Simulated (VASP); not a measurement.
# C2H4 on Si(100), buckled dimers

Wanted: the adsorption energy and geometry of C2H4 on Si(100), buckled dimers. The molecule starts over a dimer site, flat.

Program: VASP 6.6.1. Level of theory: PBE with D3(BJ); plane waves and PAW (Si, H), in the first sound run; inputs show where later runs differ. Results are calculated unless marked as measured.

## (1) The starting structure

The cell holds 32 atoms: 24 Si and 8 H. Its edges and angles: a = 7.707 Å, b = 7.707 Å, c = 24.865 Å, α = 90.0°, β = 90.0°, γ = 90.0°. It derives from Si. six layers of Si with buckled dimers on top and H below. Vacuum lies along c.

## (2) Surface relaxation

The free atoms relax, while those held by selective dynamics keep their cut positions.

Contents of INCAR:

```
SYSTEM = Si3H
PREC = Normal
ENCUT = 400
EDIFF = 1E-05
NELM = 120
ISMEAR = 0
SIGMA = 0.05
LREAL = Auto
ALGO = Fast
GGA = PE
IVDW = 12
NBANDS = 80
LORBIT = 11
LWAVE = .FALSE.
LCHARG = .FALSE.
KPAR = 4
NCORE = 2
IBRION = 2
NSW = 40
ISIF = 2
EDIFFG = -0.03
POTIM = 0.4
MAXMIX = 40
IDIPOL = 3
LDIPOL = .TRUE.
DIPOL = 0.5 0.5 0.434
```

Contents of POSCAR:

```
Si3H
1.0
    7.7074639149      0.0000000000      0.0000000000
    0.0000000000      7.7074639149      0.0000000000
    0.0000000000      0.0000000000     24.8652700000
Si H
24 8
Selective dynamics
Direct
    0.0000000000      0.0000000000      0.3419536600  F F F
    0.5000000000      0.0000000000      0.3419536600  F F F
    0.0000000000      0.5000000000      0.3419536600  F F F
    0.5000000000      0.5000000000      0.3419536600  F F F
    0.2500000000      0.0000000000      0.3967489600  F F F
    0.7500000000      0.0000000000      0.3967489600  F F F
    0.2500000000      0.5000000000      0.3967489600  F F F
    0.7500000000      0.5000000000      0.3967489600  F F F
    0.2500000000      0.2500000000      0.4515442600  T T T
    0.7500000000      0.2500000000      0.4515442600  T T T
    0.2500000000      0.7500000000      0.4515442600  T T T
    0.7500000000      0.7500000000      0.4515442600  T T T
    0.0000000000      0.2500000000      0.5063395700  T T T
    0.5000000000      0.2500000000      0.5063395700  T T T
    0.0000000000      0.7500000000      0.5063395700  T T T
    0.5000000000      0.7500000000      0.5063395700  T T T
    0.0000000000      0.0000000000      0.5611348700  T T T
    0.5000000000      0.0000000000      0.5611348700  T T T
    0.0000000000      0.5000000000      0.5611348700  T T T
    0.5000000000      0.5000000000      0.5611348700  T T T
    0.2500000000      0.0973082700      0.6279951900  T T T
    0.7500000000      0.0973082700      0.5998434800  T T T
    0.2500000000      0.4026917300      0.5998434800  T T T
    0.7500000000      0.4026917300      0.6279951900  T T T
    0.0000000000      0.1430561400      0.3016255200  F F F
    0.0000000000      0.8569438600      0.3016255200  F F F
    0.5000000000      0.1430561400      0.3016255200  F F F
    0.5000000000      0.8569438600      0.3016255200  F F F
    0.0000000000      0.6430561400      0.3016255200  F F F
    0.0000000000      0.3569438600      0.3016255200  F F F
    0.5000000000      0.6430561400      0.3016255200  F F F
    0.5000000000      0.3569438600      0.3016255200  F F F
```

Contents of KPOINTS:

```
Automatic mesh
0
Gamma
3 3 1
0 0 0
```

Potentials, in the order of the species: Si and H (PBE family, release 64).

Started as:

```
$ mpirun -np 8 vasp_std
```

The log of the run:

```text
[banner, memory and clock lines left out]
running    8 mpi-ranks, on    1 nodes
 distrk:  each k-point on    2 cores,    4 groups
 distr:  one band on    2 cores,    1 groups

 POSCAR found type information on POSCAR SiH
 POSCAR found :  2 types and      32 ions
 LDA part: xc-table for (Slater+PW92), standard interpolation
 POSCAR, INCAR and KPOINTS ok, starting setup
 FFT: planning ... GRIDC
 FFT: planning ... GRID_SOFT
 FFT: planning ... GRID
 WAVECAR not read
 entering main loop
       N       E                     dE             d eps       ncg     rms          rms(c)
DAV:   1     0.432843239823E+03    0.43284E+03   -0.28369E+04   640   0.763E+02
DAV:   2    -0.102756358373E+03   -0.53560E+03   -0.51373E+03   888   0.161E+02
DAV:   3    -0.153007114861E+03   -0.50251E+02   -0.49520E+02   760   0.493E+01
DAV:   4    -0.154705726702E+03   -0.16986E+01   -0.16913E+01   928   0.107E+01
DAV:   5    -0.154768586185E+03   -0.62859E-01   -0.62809E-01   904   0.200E+00    0.189E+01
RMM:   6    -0.150903765515E+03    0.38648E+01   -0.27214E+00   640   0.304E+00    0.110E+01
RMM:   7    -0.149473397220E+03    0.14304E+01   -0.45082E+00   643   0.442E+00    0.162E+00
RMM:   8    -0.149439041279E+03    0.34356E-01   -0.50498E-01   667   0.190E+00    0.960E-01
RMM:   9    -0.149409882421E+03    0.29159E-01   -0.17949E-01   666   0.101E+00    0.333E-01
RMM:  10    -0.149409485812E+03    0.39661E-03   -0.41865E-02   743   0.499E-01    0.307E-01
RMM:  11    -0.149409019210E+03    0.46660E-03   -0.71246E-03   677   0.235E-01    0.140E-01
RMM:  12    -0.149408464434E+03    0.55478E-03   -0.54520E-03   658   0.171E-01    0.564E-02
RMM:  13    -0.149410360606E+03   -0.18962E-02   -0.17141E-03   701   0.101E-01    0.314E-02
RMM:  14    -0.149411809230E+03   -0.14486E-02   -0.65216E-04   650   0.613E-02    0.238E-02
RMM:  15    -0.149412778830E+03   -0.96960E-03   -0.31014E-04   628   0.399E-02    0.130E-02
RMM:  16    -0.149413261492E+03   -0.48266E-03   -0.10525E-04   573   0.252E-02    0.775E-03
RMM:  17    -0.149413532065E+03   -0.27057E-03   -0.42228E-05   508   0.163E-02    0.470E-03
RMM:  18    -0.149413633402E+03   -0.10134E-03   -0.19998E-05   465   0.103E-02    0.420E-03
RMM:  19    -0.149413777466E+03   -0.14406E-03   -0.14470E-05   451   0.807E-03    0.209E-03
RMM:  20    -0.149413803376E+03   -0.25910E-04   -0.41266E-06   404   0.470E-03    0.138E-03
RMM:  21    -0.149413846612E+03   -0.43236E-04   -0.29876E-06   380   0.362E-03    0.730E-04
RMM:  22    -0.149413865591E+03   -0.18979E-04   -0.13419E-06   330   0.264E-03    0.346E-04
RMM:  23    -0.149413872235E+03   -0.66440E-05   -0.52841E-07   259   0.207E-03
   1 F= -.15566246E+03 E0= -.15566199E+03  d E =-.155662E+03
 curvature:   0.00 expect dE= 0.000E+00 dE for cont linesearch  0.000E+00
 trial: gam= 0.00000 g(F)=  0.453E+00 g(S)=  0.000E+00 ort = 0.000E+00 (trialstep = 0.100E+01)
 search vector abs. value=  0.453E+00
 bond charge predicted
       N       E                     dE             d eps       ncg     rms          rms(c)
DAV:   1    -0.149835185170E+03   -0.42132E+00   -0.40200E+00   704   0.455E+00    0.924E-01
RMM:   2    -0.149842979758E+03   -0.77946E-02   -0.21743E-01   646   0.130E+00    0.355E-01
RMM:   3    -0.149847867230E+03   -0.48875E-02   -0.45055E-02   670   0.661E-01    0.165E-01
RMM:   4    -0.149849074604E+03   -0.12074E-02   -0.11848E-02   731   0.332E-01    0.121E-01
RMM:   5    -0.149849438336E+03   -0.36373E-03   -0.17485E-03   682   0.131E-01    0.270E-02
RMM:   6    -0.149849488383E+03   -0.50048E-04   -0.69438E-04   761   0.688E-02    0.150E-02
RMM:   7    -0.149849518051E+03   -0.29668E-04   -0.50010E-05   532   0.199E-02    0.101E-02
RMM:   8    -0.149849550918E+03   -0.32867E-04   -0.13631E-05   443   0.989E-03    0.439E-03
RMM:   9    -0.149849565979E+03   -0.15061E-04   -0.59451E-06   438   0.652E-03    0.203E-03
RMM:  10    -0.149849588240E+03   -0.22262E-04   -0.50130E-06   435   0.509E-03    0.125E-03
RMM:  11    -0.149849594723E+03   -0.64829E-05   -0.15043E-06   344   0.334E-03
   2 F= -.15606998E+03 E0= -.15606985E+03  d E =-.407525E+00
[... from here on, the cycles between the ionic steps are left out ...]
   3 F= -.15650263E+03 E0= -.15650240E+03  d E =-.840168E+00
   4 F= -.15650427E+03 E0= -.15650404E+03  d E =-.841813E+00
   5 F= -.15661766E+03 E0= -.15661738E+03  d E =-.113386E+00
   6 F= -.15665121E+03 E0= -.15665094E+03  d E =-.146935E+00
   7 F= -.15670936E+03 E0= -.15670909E+03  d E =-.581486E-01
   8 F= -.15671977E+03 E0= -.15671949E+03  d E =-.685582E-01
   9 F= -.15673925E+03 E0= -.15673916E+03  d E =-.194840E-01
  10 F= -.15674660E+03 E0= -.15674658E+03  d E =-.268355E-01
  11 F= -.15675416E+03 E0= -.15675415E+03  d E =-.756081E-02
  12 F= -.15675477E+03 E0= -.15675476E+03  d E =-.816451E-02
  13 F= -.15675896E+03 E0= -.15675895E+03  d E =-.419419E-02
  14 F= -.15675919E+03 E0= -.15675919E+03  d E =-.442714E-02
  15 F= -.15676201E+03 E0= -.15676200E+03  d E =-.281690E-02
  16 F= -.15676259E+03 E0= -.15676258E+03  d E =-.339818E-02
  17 F= -.15676267E+03 E0= -.15676265E+03  d E =-.347582E-02
  18 F= -.15676278E+03 E0= -.15676277E+03  d E =-.358664E-02
  19 F= -.15676452E+03 E0= -.15676450E+03  d E =-.174343E-02
  20 F= -.15676454E+03 E0= -.15676451E+03  d E =-.175544E-02
  21 F= -.15676477E+03 E0= -.15676474E+03  d E =-.235110E-03
 trial-energy change:   -0.000235  1 .order   -0.000212   -0.000737    0.000312
 step:   1.9744(harm=  1.9744)  dis= 0.00188  next Energy=  -156.764794 (dE=-0.259E-03)
 bond charge predicted
       N       E                     dE             d eps       ncg     rms          rms(c)
DAV:   1    -0.150541631264E+03   -0.41669E-03   -0.17993E-03   704   0.110E-01    0.413E-02
RMM:   2    -0.150541662250E+03   -0.30985E-04   -0.97099E-05   634   0.290E-02    0.372E-02
RMM:   3    -0.150541668929E+03   -0.66790E-05   -0.19846E-05   415   0.143E-02
  22 F= -.15676483E+03 E0= -.15676480E+03  d E =-.293963E-03
 curvature:  -1.33 expect dE=-0.873E-04 dE for cont linesearch -0.138E-06
 trial: gam= 0.24523 g(F)=  0.657E-04 g(S)=  0.000E+00 ort = 0.606E-05 (trialstep = 0.264E+01)
 search vector abs. value=  0.899E-04
 reached required accuracy - stopping structural energy minimisation
```

Elapsed: 8.6 min, on 8 MPI ranks of Intel Xeon Platinum 8259CL at 2.50GHz (Skylake/Cascade Lake), shared host; peak memory 3.8 GiB.

The logs omit lines about the potential files and the build; timing stands in the text.

OUTCAR, selected parts (step 2):

```text
ion  position               nearest neighbor table
   1  0.000  0.000  0.342-  25 1.49  26 1.49   5 2.36   6 2.36
   2  0.500  0.000  0.342-  27 1.49  28 1.49   5 2.36   6 2.36
   3  0.000  0.500  0.342-  29 1.49  30 1.49   7 2.36   8 2.36
   4  0.500  0.500  0.342-  31 1.49  32 1.49   7 2.36   8 2.36
   5  0.250  0.000  0.397-   1 2.36   2 2.36   9 2.36  11 2.36
   6  0.750  0.000  0.397-   1 2.36   2 2.36  10 2.36  12 2.36
   7  0.250  0.500  0.397-   3 2.36   4 2.36   9 2.36  11 2.36
   8  0.750  0.500  0.397-   3 2.36   4 2.36  10 2.36  12 2.36
   9  0.250  0.250  0.452-   5 2.36   7 2.36  13 2.36  14 2.36
  10  0.750  0.250  0.452-   6 2.36   8 2.36  13 2.36  14 2.36
  11  0.250  0.750  0.452-   5 2.36   7 2.36  15 2.36  16 2.36
  12  0.750  0.750  0.452-   6 2.36   8 2.36  15 2.36  16 2.36
  13  0.000  0.250  0.506-  17 2.36  19 2.36   9 2.36  10 2.36
  14  0.500  0.250  0.506-  18 2.36  20 2.36   9 2.36  10 2.36
  15  0.000  0.750  0.506-  17 2.36  19 2.36  11 2.36  12 2.36
  16  0.500  0.750  0.506-  18 2.36  20 2.36  11 2.36  12 2.36
  17  0.000  0.000  0.561-  22 2.28  15 2.36  13 2.36  21 2.65
  18  0.500  0.000  0.561-  22 2.28  16 2.36  14 2.36  21 2.65
  19  0.000  0.500  0.561-  23 2.28  15 2.36  13 2.36  24 2.65
  20  0.500  0.500  0.561-  23 2.28  16 2.36  14 2.36  24 2.65
  21  0.250  0.097  0.628-  23 2.46  18 2.65  17 2.65
  22  0.750  0.097  0.600-  17 2.28  18 2.28  24 2.46
  23  0.250  0.403  0.600-  19 2.28  20 2.28  21 2.46
  24  0.750  0.403  0.628-  22 2.46  20 2.65  19 2.65
  25  0.000  0.143  0.302-   1 1.49
  26  0.000  0.857  0.302-   1 1.49
  27  0.500  0.143  0.302-   2 1.49
  28  0.500  0.857  0.302-   2 1.49
  29  0.000  0.643  0.302-   3 1.49
  30  0.000  0.357  0.302-   3 1.49
  31  0.500  0.643  0.302-   4 1.49
  32  0.500  0.357  0.302-   4 1.49

  LATTYP: Found a simple tetragonal cell.
 ALAT       =     7.7074639149
 C/A-ratio  =     3.2261286299

 Subroutine GETGRP returns: Found  4 space group operations
 (whereof  1 operations were pure point group operations)

The static configuration has the point symmetry C_1 .
 The point group associated with its full space group is C_2v.

 Found      4 irreducible k-points:

   k-points           NKPTS =      4   k-points in BZ     NKDIM =      4   number of bands    NBANDS=     80

   dimension x,y,z NGX =    40 NGY =   40 NGZ =  126
   dimension x,y,z NGXF=    80 NGYF=   80 NGZF=  252

   ENCUT  =  400.0 eV  29.40 Ry    5.42 a.u.  12.57 12.57 40.55*2*pi/ulx,y,z

   NELECT =     104.0000    total number of electrons

 k-points in reciprocal lattice and weights: Automatic mesh
   0.00000000  0.00000000  0.00000000       0.111
   0.33333333  0.00000000  0.00000000       0.222
   0.00000000  0.33333333  0.00000000       0.222
   0.33333333  0.33333333  0.00000000       0.444

 Edisp (eV)   -6.22355

 dipolmoment           0.000000      0.000000      0.024052 electrons x Angstroem

 average (electrostatic) potential at core
       1 -89.9315       2 -89.9315       3 -89.9315       4 -89.9315       5 -90.2809
       6 -90.3004       7 -90.3004       8 -90.2809       9 -90.2053      10 -90.2053
      11 -90.5296      12 -90.5296      13 -90.3699      14 -90.3699      15 -90.5995
      16 -90.5995      17 -90.4596      18 -90.4596      19 -90.4596      20 -90.4596
      21 -90.0288      22 -90.9015      23 -90.9015      24 -90.0288      25 -37.6091
      26 -37.5267      27 -37.6091      28 -37.5267      29 -37.5267      30 -37.6091
      31 -37.5267      32 -37.6091

 E-fermi :  -1.4079

 k-point     1 :       0.0000    0.0000    0.0000
  band No.  band energies     occupation
    ...
     48      -2.1707      2.00000
     49      -2.0696      2.00000
     50      -2.0295      2.00000
     51      -1.7961      2.00000
     52      -1.7771      2.00000
     53      -1.2981      0.00190
     54      -0.4533      0.00000
     55      -0.3800      0.00000
     56      -0.2874      0.00000
     57      -0.0673      0.00000
    ...

 k-point     2 :       0.3333    0.0000    0.0000
  band No.  band energies     occupation
    ...
     48      -2.5014      2.00000
     49      -2.1558      2.00000
     50      -2.0841      2.00000
     51      -1.9617      2.00000
     52      -1.6172      2.00000
     53      -0.6731      0.00000
     54      -0.5271      0.00000
     55       0.1222      0.00000
     56       0.3181      0.00000
     57       0.5284      0.00000
    ...

 k-point     3 :       0.0000    0.3333    0.0000
  band No.  band energies     occupation
    ...
     48      -2.2957      2.00000
     49      -2.0456      2.00000
     50      -1.8736      2.00000
     51      -1.7336      2.00000
     52      -1.6817      2.00000
     53      -1.1804      0.00000
     54      -0.4434      0.00000
     55       0.1265      0.00000
     56       0.2890      0.00000
     57       0.3994      0.00000
    ...

 Edisp (eV)   -6.22316

  Total      -4.14497     5.68763    -4.93445     0.00000     0.00000     0.00000
  in kB      -4.49590     6.16916    -5.35221     0.00000     0.00000     0.00000
  external pressure =       -1.23 kB  Pullay stress =        0.00 kB

  energy-cutoff  :      400.00
  volume of cell :     1477.12
      direct lattice vectors                 reciprocal lattice vectors
     7.707463915  0.000000000  0.000000000     0.129744364  0.000000000  0.000000000
     0.000000000  7.707463915  0.000000000     0.000000000  0.129744364  0.000000000
     0.000000000  0.000000000 24.865270000     0.000000000  0.000000000  0.040216736

 POSITION                                       TOTAL-FORCE (eV/Angst)
 -----------------------------------------------------------------------------------
      0.00000      0.00000      8.50277         0.002495     -0.157223     -0.308291
      3.85373      0.00000      8.50277        -0.002495     -0.157223     -0.308291
      0.00000      3.85373      8.50277        -0.002495      0.157223     -0.308291
      3.85373      3.85373      8.50277         0.002495      0.157223     -0.308291
      1.92687      0.00000      9.86527        -0.000000     -0.460739     -0.339245
      5.78060      0.00000      9.86527        -0.000000     -0.295290     -0.312229
      1.92687      3.85373      9.86527        -0.000000      0.295290     -0.312229
      5.78060      3.85373      9.86527        -0.000000      0.460739     -0.339245
      1.92687      1.91750     11.14632        -0.000000     -0.003496     -0.001566
      5.78060      1.93623     11.14632        -0.000000      0.003496     -0.001566
      1.92687      5.77177     11.28750        -0.000000      0.003305     -0.011118
      5.78060      5.78942     11.28750        -0.000000     -0.003305     -0.011118
      0.00000      1.92687     12.45261        -0.000000     -0.000000      0.015352
      3.85373      1.92687     12.45261        -0.000000     -0.000000      0.015352
      0.00000      5.78060     12.69600        -0.000000     -0.000000     -0.010020
      3.85373      5.78060     12.69600        -0.000000     -0.000000     -0.010020
      0.11349      0.09322     13.96464         0.005692      0.001413     -0.008039
      3.74025      0.09322     13.96464        -0.005692      0.001413     -0.008039
      7.59398      3.76052     13.96464        -0.005692     -0.001413     -0.008039
      3.96722      3.76052     13.96464         0.005692     -0.001413     -0.008039
      1.92687      0.62003     15.43214        -0.000000      0.009346     -0.000663
      5.78060      0.97984     14.70977        -0.000000     -0.008860      0.001470
      1.92687      2.87389     14.70977        -0.000000      0.008860      0.001470
      5.78060      3.23370     15.43214        -0.000000     -0.009346     -0.000663
      0.00000      1.10260      7.50000         0.005157      0.111972      0.339454
      0.00000      6.60486      7.50000        -0.011223     -0.092169      0.305886
      3.85373      1.10260      7.50000        -0.005157      0.111972      0.339454
      3.85373      6.60486      7.50000         0.011223     -0.092169      0.305886
      0.00000      4.95633      7.50000         0.011223      0.092169      0.305886
      0.00000      2.75113      7.50000        -0.005157     -0.111972      0.339454
      3.85373      4.95633      7.50000        -0.011223      0.092169      0.305886
      3.85373      2.75113      7.50000         0.005157     -0.111972      0.339454
 -----------------------------------------------------------------------------------
    total drift:                                0.000000      0.000000     -0.092540

  FREE ENERGIE OF THE ION-ELECTRON SYSTEM (eV)
  ---------------------------------------------------
  free  energy   TOTEN  =      -156.7648292180 eV

  energy  without entropy=     -156.7647761168  energy(sigma->0) =     -156.76480267

 reached required accuracy - stopping structural energy minimisation

 vacuum level on the upper side and lower side of the slab         3.553         3.486

 total charge
# of ion       s       p       d       tot
------------------------------------------
    1        0.744   0.996   0.000   1.740
    2        0.744   0.996   0.000   1.740
    3        0.744   0.996   0.000   1.740
    4        0.744   0.996   0.000   1.740
    5        0.745   0.950   0.000   1.695
    6        0.745   0.948   0.000   1.693
    7        0.745   0.948   0.000   1.693
    8        0.745   0.950   0.000   1.695
    9        0.754   0.969   0.000   1.723
   10        0.754   0.969   0.000   1.723
   11        0.749   0.908   0.000   1.657
   12        0.749   0.908   0.000   1.657
   13        0.763   0.919   0.000   1.683
   14        0.763   0.919   0.000   1.683
   15        0.749   0.904   0.000   1.654
   16        0.749   0.904   0.000   1.654
   17        0.757   0.905   0.000   1.662
   18        0.757   0.905   0.000   1.662
   19        0.757   0.905   0.000   1.662
   20        0.757   0.905   0.000   1.662
   21        0.824   0.811   0.000   1.635
   22        0.812   0.813   0.000   1.625
   23        0.812   0.813   0.000   1.625
   24        0.824   0.811   0.000   1.635
   25        0.569   0.016   0.000   0.585
   26        0.570   0.016   0.000   0.586
   27        0.569   0.016   0.000   0.585
   28        0.570   0.016   0.000   0.586
   29        0.570   0.016   0.000   0.586
   30        0.569   0.016   0.000   0.585
   31        0.570   0.016   0.000   0.586
   32        0.569   0.016   0.000   0.585
--------------------------------------------------
tot         22.846  22.174   0.000  45.020

[... 1 further part left out ...]
```

The gap is read on the k-mesh alone, so it is an upper bound where the band edges lie off the mesh. The run keeps the 4 symmetry operations of its start, so it cannot find a distortion of lower symmetry.

(Continued in part 2 of 10.)

[Lines on the potential files, build, host, timing and source positions are cut from VASP's logs without a mark.]

[Logs are printed without paths, hosts, clocks, repeated set-up lines and the standing remarks that a program may print on its own settings, such as how far it seeks lower states.]

[Hosts, paths, dates, database ids (printed as entryN), source tags and the programs' standing remarks are cut or masked in the printed files.]

[Runs that stopped without an error message from VASP are left out.]

[In band tables of VASP the shares of atoms and orbitals are scaled to a sum of 1 inside the atoms' spheres.]
